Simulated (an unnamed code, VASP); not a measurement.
# MoS2 in two plane-wave programs, part 2 of 3

Wanted: the spread between two codes on one cell, functional and k mesh. The cell is taken from a series of runs on this material, whose earlier steps may have relaxed, scaled, displaced or heated it; both programs get it as it stands.

VASP 6.6.1 and the unnamed code.

So far: Starting point; VASP: zone-centre phonons, PBEsol, pair 1.

## 3. The unnamed code: zone-centre phonons, PBEsol, pair 1

Level of this step: the unnamed code beside VASP: Kohn-Sham DFT, plane waves, PBEsol (unnamed code).

The unnamed code runs on its PAW soft_1 files.

The same cell, functional and mesh now go to the unnamed code, which takes its cutoff from its data sets.

File input.yaml:

```yaml
crystal:
  lattice:
    - [3.234818066, 0.0, 0.0]
    - [-1.617409033, 2.7198394387, 0.0]
    - [0.0, 0.0, 30.0]
  atoms:
    - { symbol: Mo, position: [0.3321330489, 0.6642660979, 0.3333333333] }
    - { symbol: S, position: [0.6672668088, 0.3345336178, 0.3847412105] }
    - { symbol: S, position: [0.6672668088, 0.3345336178, 0.2819254561] }
  periodic: [true, true, false]
kpoints:
  mp_grid: { grid: [12, 12, 1] }
hamiltonian:
  xc: pbesol
  pseudopotentials: { kind: paw, paw: { folder: soft_1 }, xc_functional: pbe }
scf:
  occupations: { method: fixed }
output:
  eigenvalues: true
phonons:
  method: dfpt
```

The run is started by

```console
dft run input.yaml --threads 4 --pin off --max-ram 16384MiB --backend cpu --events-out ev --progress --plain --runs-dir out
```

Numbers of over 12 decimals in the logs are rounded to 6 here.

The program printed:

```text
zone centre: on kpoints.mp_grid the ground state, and the responses unless they are solved on pairs of k-points, stand on 43 of the mesh's 144 k-points, reduced under 2 symmetry operations, with k and −k counted as one. Each operation leaves every solved displacement unchanged or reverses it
Engine: dft, x86_64-unknown-linux-gnu
Pseudopotentials: kind: paw
Pseudopotential: Mo, paw, valence charge 14, recommended cutoff 420 eV (normal), soft_1/Mo.paw
Pseudopotential: S, paw, valence charge 6, recommended cutoff 420 eV (normal), soft_1/S.paw
Functional definition: PBEsol
  exchange = pbesol_x
  correlation = pbesol_c
Crystal: 3 atoms, lattice volume = 263.946 Å³
Basis set: ecut = 420 eV, 5189 PW (Γ), exchange–correlation on 48×48×432 points (8 copies of the dense FFT grid, shifted against one another)
Bands: 17, of which v1, the nominal top of the filled ones, is band 13 counted from 1 (12 counted from 0)
Symmetry: 4 space group operations
k-points: 43 of 144 (irreducible under 2 space group operations, time reversal used)
Non-local potential: Mo, projectors of the file, l = 0: 3, l = 1: 2, l = 2: 2, l = 3: 1
Non-local potential: S, projectors of the file, l = 0: 2, l = 1: 2, l = 2: 1
PAW form: soft (Blöchl's): semilocal exchange-correlation on the pseudo side does not see the compensation charge
PAW frozen core: Mo, regenerated for the run's functional, and the local potential with it (the file was generated under x = pbe(κ = 0.804, μ = 0.219515), c = pbe(β = 0.066725))
PAW frozen core: S, regenerated for the run's functional, and the local potential with it (the file was generated under x = pbe(κ = 0.804, μ = 0.219515), c = pbe(β = 0.066725))
PAW one-centre angular grid: Mo, 590 points (default); XC on 64 Gauss nodes
PAW one-centre angular grid: S, 110 points (default); XC on 64 Gauss nodes
Initial density: superposition of atomic densities (neutral atoms: chi_scale 0, normalization atom)
Initial wavefunctions: pseudopotential atomic-orbital guess
Functional: x = pbesol(κ = 0.804, μ = 0.123457), c = pbesol(β = 0.046)
SCF iter   1: F=—  HF=-6671.630597 eV  |F-HF|=—  |Δ(HF+E_count)|=         —  Δρ=3.96e-2  dr2=6.23e0  ethr=3.10e-3  ⟨swp⟩=7.7  Hψ=5301  notcnv=0  defer=59
preconditioner: auto → none  [insulator: Δε(μ)=1.719 eV  Ē_g=8.926 eV  n_scr=16 (ndim 8)  ℏωp=9.7 eV  f_vac=0.760  ε∞_Penn≈2.2]
SCF iter   2: F=—  HF=-6672.921782 eV  |F-HF|=—  |Δ(HF+E_count)|=    1.29e0  Δρ=5.43e-2  dr2=2.15e1  ethr=3.10e-3  ⟨swp⟩=5.8  Hψ=3031  notcnv=0  defer=67  recentre
SCF iter   3: F=—  HF=-6670.450770 eV  |F-HF|=—  |Δ(HF+E_count)|=    2.47e0  Δρ=1.98e-2  dr2=1.58e0  ethr=3.10e-3  ⟨swp⟩=5.8  Hψ=2700  notcnv=0  defer=74
SCF iter   4: F=—  HF=-6670.149067 eV  |F-HF|=—  |Δ(HF+E_count)|=   3.02e-1  Δρ=5.14e-3  dr2=3.18e-2  ethr=3.10e-3  ⟨swp⟩=4.1  Hψ=2032  notcnv=0  defer=79
SCF iter   5: F=—  HF=-6670.144355 eV  |F-HF|=—  |Δ(HF+E_count)|=   4.71e-3  Δρ=1.31e-3  dr2=6.53e-3  ethr=1.22e-4  ⟨swp⟩=3.6  Hψ=1793  notcnv=0  defer=85
SCF iter   6: F=—  HF=-6670.142967 eV  |F-HF|=—  |Δ(HF+E_count)|=   1.39e-3  Δρ=1.51e-4  dr2=2.78e-5  ethr=2.51e-5  ⟨swp⟩=4.0  Hψ=1738  notcnv=0  defer=86
SCF iter   7: F=—  HF=-6670.142954 eV  |F-HF|=—  |Δ(HF+E_count)|=   1.31e-5  Δρ=4.55e-5  dr2=4.49e-6  ethr=1.07e-7  ⟨swp⟩=4.5  Hψ=2027  notcnv=0  defer=86
SCF iter   8: F=—  HF=-6670.142955 eV  |F-HF|=—  |Δ(HF+E_count)|=   5.58e-7  Δρ=7.47e-6  dr2=1.33e-7  ethr=1.73e-8  ⟨swp⟩=3.1  Hψ=1397  notcnv=0  defer=83
SCF iter   9: F=—  HF=-6670.142947 eV  |F-HF|=—  |Δ(HF+E_count)|=   7.33e-6  Δρ=1.62e-6  dr2=9.08e-9  ethr=5.11e-10  ⟨swp⟩=3.8  Hψ=1644  notcnv=0  defer=81
SCF iter  10: F=-6670.142947 eV  HF=-6670.142947 eV  |F-HF|=8.19e-12  |Δ(HF+E_count)|=   1.18e-9  Δρ=1.86e-7  dr2=7.64e-11  ethr=1.00e-12  ⟨swp⟩=20.8  Hψ=10386  notcnv=0
SCF 1 converged in 10 iterations: F = -6670.142947 eV  dr2 = 7.64e-11
  greatest PAW one-centre occupation: 0.999 electrons in one spin orbital (limit 2), on the Mo atom at site 0 (counted from 0), in its partial waves of l = 0
DFPT response loops at Γ: preconditioner auto → none (the input reference at scf.mixing.eps_inf says where Resta's filter doesn't serve); β = 0.50; Broyden in place of MSR1
SCF converged after 10 iterations
Free energy (F): -6670.142947 eV
Harris-Foulkes:  -6670.142947 eV  (|F-HF|=8.19e-12)
Internal energy: -6670.142947 eV  (E = F + TS)
E sigma→0 (E₀):  -6670.142947 eV
Fermi energy:    -5.919995 eV
--- Per-component energies (eV) ---
  E_band       = -577.447847
  E_kinetic    = 633.324782
  E_local      = -44098.939112  (includes V_loc(G=0)·N_el)
  E_nonlocal   = 219.023736
  E_hartree    = 21616.650203
  E_xc         = -351.293741
  E_vxc        = -384.437043  (∫ρ·V_xc dr)
  E_paw        = -4338.539684  (= ΣΔE_a)
  E_vpaw       = -179.720918  (= ΣTr[D̂ρ^β])
  E_aug_tail   = 0.000041  (compensation charges beyond the density's cutoff)
  E_ewald      = 19649.297628
  E_core_change = 0.333199  (= ΣΔE_core)
  E_smearing   = -0.000000  (= −TS)
  E_closure    = -0.000000  (closes the sum)
  Σ components = -6670.142947   (vs F -6670.142947, Δ=0.00e0)
--- Band table (eV; the first three rows and the last of 43) ---
  k-point 0: bands = [... 9 lower, -7.7106, -7.6723, -7.4759, -5.9200, -3.3092, -3.1543, -3.0478, -2.7939]
  k-point 1: bands = [... 9 lower, -8.2252, -7.8494, -7.1048, -5.9703, -3.3233, -3.1739, -3.1123, -3.0739]
  k-point 2: bands = [... 9 lower, -8.4526, -8.2633, -6.9898, -6.2012, -3.5320, -3.4611, -3.4248, -2.6654]
  k-point 42: bands = [... 9 lower, -9.1717, -9.0287, -7.5976, -6.4759, -3.8970, -3.2988, -2.8084, -1.3531]
--- Phonons (Γ-DFPT): 6 representative perturbations + reference, on 43 of 144 k-points (Σ response iterations 31) ---
  k mesh reduced under 2 symmetry operations, with k and −k counted as one. Each operation leaves every solved displacement unchanged or reverses it
  ASR residual: 4.349e-4 → 0.000e0 eV/Å²; symmetrization residual: 6.375e-6 eV/Å²
  ASR residual per site (eV/Å²): 4.35e-4 9.82e-5 9.82e-5
  Γ frequencies (cm⁻¹): 0.00 0.00 0.00 279.66 283.15 375.37 381.60 405.77 465.28
  non-analytic LO–TO correction: not included (Born effective charges unavailable; polar crystals: no LO–TO splitting at Γ)
```

Elapsed: 29 s, on 4 threads of Intel Xeon Platinum 8488C (Sapphire Rapids), shared host; peak memory 1.1 GiB.

The column dr2 measures how far the density is from self-consistency, as an energy; F and HF (Harris–Foulkes) agree once it is small.

## 4. Comparison

Known differences besides the potentials themselves: fixed occupations in the unnamed code, narrow Gaussian smearing in VASP; the unnamed code cuts the interaction across the vacuum, VASP repeats the sheet without a dipole correction; the cutoff is 420 eV in the unnamed code and 500 eV in VASP; the unnamed code makes its cores anew for this functional, VASP keeps those of its PBE data sets. Total energies have different zeros and are not compared.

The two programs side by side:

```csv
quantity,unnamed code,VASP,difference
optical mode 1 (cm⁻¹),279.7,279.9,-0.07 %
optical mode 2 (cm⁻¹),283.1,282.9,+0.09 %
optical mode 3 (cm⁻¹),375.4,375.2,+0.03 %
optical mode 4 (cm⁻¹),381.6,381.3,+0.07 %
optical mode 5 (cm⁻¹),405.8,405.4,+0.10 %
optical mode 6 (cm⁻¹),465.3,465.2,+0.01 %
```

Modes are paired by rising frequency, not by their patterns, so a pair may set unlike modes beside each other; they are those without the splitting of longitudinal modes. Where the cell holds vacuum, a pressure given here is an average over it and none of the material.

## 5. VASP: zone-centre phonons, PBEsol, pair 2

Second derivatives magnify differences that forces hide, and they need a tight electronic threshold.

File INCAR:

```
SYSTEM = MoS2
PREC = Accurate
ENCUT = 500
EDIFF = 1E-08
NELM = 120
ISMEAR = 0
SIGMA = 0.01
LREAL = .FALSE.
ALGO = Normal
GGA = PS
NBANDS = 19
LASPH = .TRUE.
LORBIT = 11
LWAVE = .FALSE.
LCHARG = .FALSE.
ISIF = 2
IBRION = 8
GGA_COMPAT = .FALSE.
EFERMI = MIDGAP
NELMDL = -8
KPAR = 2
```

File POSCAR:

```
MoS2
1.0
    3.1406000642      0.0000000000      0.0000000000
   -1.5703000321      2.8014346219      0.0000000000
    0.0000000000      0.0000000000     30.0000000000
Mo S
1 2
Direct
    0.3343940505      0.6687881009      0.3333333333
    0.6661363081      0.3322726162      0.3847418265
    0.6661363081      0.3322726162      0.2819248400
```

File KPOINTS:

```
Automatic mesh
0
Gamma
12 12 1
0 0 0
```

PAW data sets: Mo_sv and S (PBE family, release 64).

The run is started by

```console
mpirun -np 2 vasp_std
```

The program printed:

```text
[banner, memory and clock lines left out]
running    2 mpi-ranks, on    1 nodes
[...]
[... a notice as in an earlier step ...]

 LDA part: xc-table for (Slater+PW92), standard interpolation
 POSCAR, INCAR and KPOINTS ok, starting setup
[...]
entering main loop
       N       E                     dE             d eps       ncg     rms          rms(c)
DAV:   1     0.147186044472E+03    0.14719E+03   -0.12572E+04  2322   0.988E+02
DAV:   2    -0.118549948642E+02   -0.15904E+03   -0.15594E+03  2326   0.213E+02
DAV:   3    -0.247526510068E+02   -0.12898E+02   -0.12847E+02  2219   0.563E+01
DAV:   4    -0.249104524637E+02   -0.15780E+00   -0.15722E+00  2138   0.706E+00
[...]
DAV:  28    -0.233934382044E+02   -0.74971E-07    0.44267E-10  1291   0.652E-05    0.395E-05
DAV:  29    -0.233934382225E+02   -0.18024E-07    0.65448E-10  1072   0.353E-05    0.108E-05
DAV:  30    -0.233934382254E+02   -0.28867E-08    0.71954E-10  1108   0.175E-05
   1 F= -.23393438E+02 E0= -.23393438E+02  d E =0.000000E+00
[...]
RMM:  12    -0.926910918114E-01   -0.73059E-07    0.49214E-09  3057   0.646E-05    0.424E-06
RMM:  13    -0.926910751359E-01    0.16676E-07    0.19428E-08  2981   0.601E-05    0.175E-06
RMM:  14    -0.926910822216E-01   -0.70858E-08    0.27073E-08  2816   0.563E-05    0.113E-06
 first order change of Fermi-energy  -0.28747E-01
 force on displaced ion       2 direction 2 :   0.000  -9.584   0.454
 Linear response progress:
  Degree of freedom:   6/  6
       N       E                     dE             d eps       ncg     rms          rms(c)
RMM:   1    -0.172807350323E+00   -0.17281E+00   -0.11852E-01  4099   0.186E+00
RMM:   2    -0.155716329600E+00    0.17091E-01   -0.14575E-02  2768   0.602E-01    0.347E-01
RMM:   3    -0.155806736617E+00   -0.90407E-04   -0.11427E-03  2629   0.181E-01    0.254E-01
RMM:   4    -0.155993130594E+00   -0.18639E-03   -0.41325E-04  2569   0.117E-01    0.569E-02
[...]
RMM:  13    -0.155977060619E+00   -0.90157E-06   -0.72666E-09  2938   0.199E-04    0.376E-05
RMM:  14    -0.155977208618E+00   -0.14800E-06    0.36788E-09  3120   0.156E-04    0.315E-05
RMM:  15    -0.155977215341E+00   -0.67230E-08   -0.34573E-08  3140   0.131E-04    0.926E-06
 first order change of Fermi-energy   0.20880E+00
 force on displaced ion       2 direction 3 :  -0.000   0.453 -17.267
 Linear response finished
```

OUTCAR, selected parts (step 5):

```text
  Total       -0.5108013     -2.1196623     -0.0201161      0.0000000      0.0000000      0.0000000
  in kB       -3.1006177    -12.8665726     -0.1221071      0.0000000      0.0000000      0.0000000
  external PRESSURE =      -5.3630991 kB  Pullay stress =       0.0000000 kB

 POSITION                                       TOTAL-FORCE (eV/Angst)
 -----------------------------------------------------------------------------------
      0.00000      1.87357     10.00000        -0.000000     -0.000660      0.000000
      1.57030      0.93084     11.54225         0.000000      0.000330      0.000977
      1.57030      0.93084      8.45775         0.000000      0.000330     -0.000977
 -----------------------------------------------------------------------------------
    total drift:                               -0.000000      0.000111      0.000061

[... 1 part as in an earlier step ...]

[... 1 further part left out ...]
```

## 6. The unnamed code: zone-centre phonons, PBEsol, pair 2

The same cell, functional and mesh now go to the unnamed code, which takes its cutoff from its data sets.

The cell is taken from a series of runs on this material, whose earlier steps may have relaxed, scaled, displaced or heated it; both programs get it as it stands.

input.yaml, the sections that differ from step 3:

```yaml
crystal:
  lattice:
    - [3.1406000642, 0.0, 0.0]
    - [-1.5703000321, 2.8014346219, 0.0]
    - [0.0, 0.0, 30.0]
  atoms:
    - { symbol: Mo, position: [0.3343940505, 0.6687881009, 0.3333333333] }
    - { symbol: S, position: [0.6661363081, 0.3322726162, 0.3847418266] }
    - { symbol: S, position: [0.6661363081, 0.3322726162, 0.2819248401] }
  periodic: [true, true, false]
# kpoints, hamiltonian, scf, output, phonons: as in step 3
```

The run is started by

```console
dft run input.yaml --threads 4 --pin off --max-ram 16384MiB --backend cpu --events-out ev --progress --plain --runs-dir out
```

The program printed:

```text
[...]
Crystal: 3 atoms, lattice volume = 263.946 Å³
Basis set: ecut = 420 eV, 5177 PW (Γ), exchange–correlation on 48×48×432 points (8 copies of the dense FFT grid, shifted against one another)
Bands: 17, of which v1, the nominal top of the filled ones, is band 13 counted from 1 (12 counted from 0)
Symmetry: 4 space group operations
k-points: 43 of 144 (irreducible under 2 space group operations, time reversal used)
[...]
k-point 2: bands = [... 9 lower, -8.1627, -7.9902, -7.0709, -6.2793, -3.7184, -3.4353, -3.1778, -2.5637]
  k-point 42: bands = [... 9 lower, -9.2728, -8.8772, -7.5240, -6.6432, -3.7705, -3.0465, -2.9140, -1.3473]
[...]
ASR residual: 2.651e-4 → 0.000e0 eV/Å²; symmetrization residual: 4.530e-6 eV/Å²
  ASR residual per site (eV/Å²): 2.65e-4 3.19e-5 3.19e-5
  Γ frequencies (cm⁻¹): 0.00 0.00 0.00 279.08 283.70 374.47 382.84 405.44 465.25
[...]
[key lines of the parts left out:]
SCF converged after 10 iterations
Free energy (F): -6670.142503 eV
Fermi energy:    -5.920754 eV
```

Run time: 27 s. Hardware: 4 threads of Intel Xeon Platinum 8488C (Sapphire Rapids), shared host; peak memory 1.1 GiB.

## 7. Side by side

Both answers:

```csv
quantity,unnamed code,VASP,difference
optical mode 1 (cm⁻¹),279.1,279.0,+0.03 %
optical mode 2 (cm⁻¹),283.7,283.5,+0.06 %
optical mode 3 (cm⁻¹),374.5,374.3,+0.04 %
optical mode 4 (cm⁻¹),382.8,382.6,+0.06 %
optical mode 5 (cm⁻¹),405.4,405.0,+0.10 %
optical mode 6 (cm⁻¹),465.2,465.2,+0.00 %
```

Modes are paired by rising frequency, not by their patterns, so a pair may set unlike modes beside each other; they are those without the splitting of longitudinal modes. Where the cell holds vacuum, a pressure given here is an average over it and none of the material.

(Continued in part 3 of 3.)

[Lines on the potential files, build, host, timing and source positions are cut from VASP's logs without a mark.]

[Logs are printed without paths, hosts, clocks, repeated set-up lines and the standing remarks that a program may print on its own settings, such as how far it seeks lower states.]

[Hosts, paths, dates, database ids (printed as entryN), source tags and the programs' standing remarks are cut or masked in the printed files.]

[VASP runs that did not converge can be left out without a line of their own.]
